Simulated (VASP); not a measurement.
# Hf2CO2 in VASP: single point with r2SCAN+rVV10

Aim: the single point of Hf2CO2 with r2SCAN+rVV10.

Everything below comes from runs of VASP 6.6.1. Logs are shortened: lines on timing, memory, paths and dates and some standing lists are left out, and cuts for length are marked.

### 1 The cell of the first run

The cell holds a sheet with vacuum, 5 atoms: a = 3.252 Å, b = 3.252 Å, c = 32.960 Å, α = 90.00°, β = 90.00°, γ = 120.00°.

### 2 Single point, r2SCAN+rVV10

POSCAR reads:

```
Hf2CO2
1.0
    3.2524951358      0.0000000000      0.0000000000
   -1.6262475679      2.8167434133      0.0000000000
    0.0000000000      0.0000000000     32.9599999985
O Hf C
2 2 1
Direct
    0.6666666667      0.3333333333      0.2121228677
    0.3333333333      0.6666666667      0.3515907245
    0.3333333333      0.6666666667      0.2401335143
    0.6666666667      0.3333333333      0.3235800780
    0.0000000000      0.0000000000      0.2818567961
```

INCAR.step1 reads:

```
SYSTEM = Hf2CO2
ALGO = Normal
DIPOL = 0.5 0.5 0.282
EDIFF = 1E-5
ENCUT = 580
GGA = PE
GGA_COMPAT = .FALSE.
IDIPOL = 3
ISMEAR = 0
LASPH = .TRUE.
LCHARG = .FALSE.
LDIPOL = .TRUE.
LREAL = .FALSE.
LWAVE = .TRUE.
NBANDS = 26
NELM = 120
NELMDL = -8
PREC = Accurate
SIGMA = 0.03
```

INCAR.step2 reads:

```
SYSTEM = Hf2CO2
ALGO = Normal
BPARAM = 11.95
CPARAM = 0.0093
DIPOL = 0.5 0.5 0.282
EDIFF = 1E-6
ENCUT = 580
GGA_COMPAT = .FALSE.
IDIPOL = 3
ISIF = 2
ISMEAR = 0
ISTART = 1
IVDW_NL = 2
LASPH = .TRUE.
LCHARG = .FALSE.
LDIPOL = .TRUE.
LMIXTAU = .TRUE.
LREAL = .FALSE.
LUSE_VDW = .TRUE.
LWAVE = .FALSE.
METAGGA = R2SCAN
NBANDS = 26
NELM = 120
PREC = Accurate
SIGMA = 0.03
```

KPOINTS reads:

```
k-points
0
G
  12 12 1
  0 0 0
```

Potentials or basis: VASP PAW PBE potentials, release 64 (O, Hf_pv, C).

Started as:

```sh
> cat potpaw_PBE.64/O/POTCAR potpaw_PBE.64/Hf_pv/POTCAR potpaw_PBE.64/C/POTCAR > POTCAR
> cp INCAR.step1 INCAR
> mpirun -np 1 vasp_std > vasp.out
> cp INCAR.step2 INCAR
> mpirun -np 1 vasp_std > vasp.out
```

OUTCAR:

```text
SYSTEM = Hf2CO2
   BPARAM = 11.95
   EDIFF = 1E-6
   ENCUT = 580
   ISIF = 2
   ISMEAR = 0
   ISTART = 1
   IVDW_NL = 2
   LASPH = .TRUE.
   LREAL = .FALSE.
   METAGGA = R2SCAN
   NELM = 120
   PREC = Accurate

 ion  position               nearest neighbor table
   1  0.667  0.333  0.212-   3 2.09   3 2.09   3 2.09
   2  0.333  0.667  0.352-   4 2.09   4 2.09   4 2.09
   3  0.333  0.667  0.240-   1 2.09   1 2.09   1 2.09   5 2.33   5 2.33   5 2.33   4 3.33   4 3.33
                             4 3.33
   4  0.667  0.333  0.324-   2 2.09   2 2.09   2 2.09   5 2.33   5 2.33   5 2.33   3 3.33   3 3.33
                             3 3.33
   5  0.000  0.000  0.282-   3 2.33   3 2.33   3 2.33   4 2.33   4 2.33   4 2.33

  LATTYP: Found a hexagonal cell.
 ALAT       =     3.2524951358
 C/A-ratio  =    10.1337584292

  Lattice vectors:

 A1 = (   3.2524951358,   0.0000000000,   0.0000000000)
 A2 = (  -1.6262475679,   2.8167434133,   0.0000000000)
 A3 = (   0.0000000000,   0.0000000000,  32.9599999985)

Analysis of symmetry for initial positions (statically):
=====================================================================
 Subroutine PRICEL returns:
 Original cell was already a primitive cell.

 Routine SETGRP: Setting up the symmetry group for a
 hexagonal supercell.

 Subroutine GETGRP returns: Found 12 space group operations
 (whereof  6 operations were pure point group operations)
 out of a pool of 24 trial point group operations.

The static configuration has the point symmetry C_3v.
 The point group associated with its full space group is D_3d.

Analysis of symmetry for dynamics (positions and initial velocities):
=====================================================================
 Subroutine PRICEL returns:
 Original cell was already a primitive cell.

 Routine SETGRP: Setting up the symmetry group for a
 hexagonal supercell.

 Subroutine GETGRP returns: Found 12 space group operations
 (whereof  6 operations were pure point group operations)
 out of a pool of 24 trial point group operations.

The dynamic configuration has the point symmetry C_3v.
 The point group associated with its full space group is D_3d.

 Subroutine INISYM returns: Found 12 space group operations
 (whereof  6 operations are pure point group operations),
 and found     1 'primitive' translations

----------------------------------------------------------------------------------------

                                     Primitive cell

  volume of cell :     301.9612
[... 99 lines left out ...]
   PSTRESS=    0.0 pullay stress
   NELECT =      36.0000    total number of electrons
   NUPDOWN=      -1.0000    fix difference up-down
   EMIN   =  10.00;   EMAX   =-10.00  energy-range for DOS
   EFERMI =   0.00;   METHOD = LEGACY
   ISMEAR =     0;   SIGMA  =   0.03  broadening in eV -4-tet -1-fermi 0-gaus
   EFERMI_NEDOS =   21; number of points for ismear=-14 and -15
   IALGO  =     38    algorithm
   IMIX   =      4    mixing-type and parameters
     AMIX     =   0.40;   BMIX     =  1.00
     AMIX_MAG =   1.60;   BMIX_MAG =  1.00
  volume/ion in A,a.u.               =      60.39       407.55
  Fermi-wavevector in a.u.,A,eV,Ry     =   0.805734  1.522617  8.833012  0.649208
  Thomas-Fermi vector in A             =   1.914035
   LORBIT       =      0    0 simple, 1 ext, 2 COOP (PROOUT), +10 PAW based schemes
   METAGGA = R2SCAN    functional components
   LHFCALC =     F    Hartree Fock is set to
   AEXX    =    0.0000 exact exchange contribution
   IVDW_NL    =     2    kernel type
   BPARAM     =11.9500
   IVDW    =     0    specifies the selected vdW correction
   LEPSILON=     F    determine dielectric tensor
   LRPA    =     F    only Hartree local field effects (RPA)
 non-spin polarized calculation
 Gauss-broadening in eV      SIGMA  =   0.03
  energy-cutoff  :      580.00
  volume of cell :      301.96
 maximum number of plane-waves:      9647
 NGX is ok and might be reduce to    28
   NGX = 13   NGY = 13   NGZ =129

 dipolmoment           0.000000      0.000000     -0.000001 electrons x Angstroem

 number of electron      35.9999997 magnetization

 dipolmoment           0.000000      0.000000      0.000001 electrons x Angstroem

 Free energy of the ion-electron system (eV)
  ---------------------------------------------------
  ext. energy  EPLUGINS =         0.00000000
  ---------------------------------------------------
  free energy    TOTEN  =      -124.06254229 eV

  energy without entropy =     -124.06254229  energy(sigma->0) =     -124.06254229

 E-fermi :  -3.1985     XC(G=0):  -2.7377

 val. band max:       -3.4253209197   @ k =   0.0000   0.0000   0.0000
 cond. band min:      -2.1255244932   @ k =   0.5000  -0.0000   0.0000
 fundamental gap:      1.2997964265
 Fermi energy:        -3.1985366275

 k-point     1 :       0.0000    0.0000    0.0000
  band No.  band energies     occupation
      1     -35.2924      2.00000
      2     -34.9996      2.00000
      3     -34.7683      2.00000
      4     -34.7683      2.00000
      5     -34.7423      2.00000
      6     -34.7423      2.00000
[... 540 lines left out ...]
     25       4.3939      0.00000
     26       4.3939      0.00000

------------------------ aborting loop because EDIFF is reached ----------------------------------------

 vacuum level on the upper side and lower side of the slab       (xc-potential included)         0.042         0.042

  FORCE on cell =-STRESS in cart. coord.  units (eV):
  Direction    XX          YY          ZZ          XY          YZ          ZX
  --------------------------------------------------------------------------------------
  -------------------------------------------------------------------------------------
  Total       -0.9122380     -0.9122380     -0.6634577     -0.0000000      0.0000000      0.0000000
  in kB       -4.8402477     -4.8402477     -3.5202431     -0.0000000      0.0000000      0.0000000
  external PRESSURE =      -4.4002461 kB  Pullay stress =       0.0000000 kB

 VOLUME and BASIS-vectors are now :
 -----------------------------------------------------------------------------
  energy-cutoff  :      580.00
  volume of cell :      301.96
      direct lattice vectors                 reciprocal lattice vectors
     3.252495136  0.000000000  0.000000000     0.307456263  0.177509956  0.000000000
    -1.626247568  2.816743413  0.000000000     0.000000000  0.355019912  0.000000000
     0.000000000  0.000000000 32.959999999     0.000000000  0.000000000  0.030339806

 POSITION                                       TOTAL-FORCE (eV/Angst)
 -----------------------------------------------------------------------------------
      1.62625      0.93891      6.99157         0.000000      0.000000      0.181374
     -0.00000      1.87783     11.58843         0.000000      0.000000     -0.181374
     -0.00000      1.87783      7.91480         0.000000     -0.000000     -0.096353
      1.62625      0.93891     10.66520        -0.000000     -0.000000      0.096353
      0.00000      0.00000      9.29000        -0.000000     -0.000000      0.000000
 -----------------------------------------------------------------------------------
    total drift:                               -0.000000      0.000000     -0.000010

  FREE ENERGIE OF THE ION-ELECTRON SYSTEM (eV)
  ---------------------------------------------------
  free  energy   TOTEN  =      -124.0625422911 eV

  energy  without entropy=     -124.0625422911  energy(sigma->0) =     -124.06254229

 vacuum level on the upper side and lower side of the slab         2.170         2.170
```

OUTCAR.step1:

```text
SYSTEM = Hf2CO2
   EDIFF = 1E-5
   ENCUT = 580
   GGA = PE
   ISMEAR = 0
   LASPH = .TRUE.
   LREAL = .FALSE.
   NELM = 120
   NELMDL = -8
   PREC = Accurate
[... 783 lines left out ...]
      1.62625      0.93891     10.66520         0.000000      0.000000     -0.056550
      0.00000      0.00000      9.29000        -0.000000     -0.000000      0.000000
 -----------------------------------------------------------------------------------
    total drift:                               -0.000000      0.000000     -0.000128

  FREE ENERGIE OF THE ION-ELECTRON SYSTEM (eV)
  ---------------------------------------------------
  free  energy   TOTEN  =       -50.6675320869 eV

  energy  without entropy=      -50.6675320869  energy(sigma->0) =      -50.66753209

 vacuum level on the upper side and lower side of the slab         2.108         2.108
```

It took 23 min on 1 thread of Intel Xeon Platinum 8375C at 2.90GHz (Ice Lake), shared host; peak memory 1.4 GiB.

Results:

```yaml
Free_energy: -124.0625 eV
Largest_force: 0.181 eV/Å
Band_gap_on_the_k_mesh: 1.30 eV (least direct gap 2.51 eV)
```

Forces in eV/Å, atoms in the order of the input:
```
O    0.000  0.000  0.181
O    0.000  0.000 -0.181
Hf   0.000  0.000 -0.096
Hf   0.000  0.000  0.096
C    0.000  0.000  0.000
```

Levels at points of the mesh, in eV from the valence-band top:
| k point | band 14 | band 15 | band 16 | band 17 | band 18 | band 19 | band 20 | band 21 | band 22 | band 23 |
| --- | --- | --- | --- | --- | --- | --- | --- | --- | --- | --- |
| (0.00, 0.00, 0.00) | -4.98 | -4.53 | -1.50 | 0.00 | 0.00 | 2.62 | 2.62 | 2.94 | 4.34 | 4.34 |
| (0.50, 0.00, 0.00) | -4.00 | -3.99 | -3.21 | -1.61 | -1.21 | 1.30 | 3.96 | 5.13 | 5.27 | 5.65 |

Caveat: the PAW data sets were made with another functional, which shifts forces and pressure a little; spin-orbit coupling is left out, which moves the levels of the heavy elements.
